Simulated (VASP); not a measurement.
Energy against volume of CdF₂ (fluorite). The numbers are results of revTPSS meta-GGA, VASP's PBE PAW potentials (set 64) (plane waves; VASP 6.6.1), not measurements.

| V (Å³/atom) | E (eV/atom) |
|---|---|
| 12.469 | 0.84427 |
| 12.867 | 0.82725 |
| 13.265 | 0.82017 |
| 13.663 | 0.82112 |
| 14.061 | 0.82877 |

Task: Fit a third-order Birch-Murnaghan equation of state.

Result: 
The volume per atom is 13.41 Å³/atom, the bulk modulus is 102 GPa and the pressure derivative of the bulk modulus is 5.69. The lattice constant a comes out as 5.439 Å.

The compound is CdF2 in the fluorite structure. It was relaxed first.
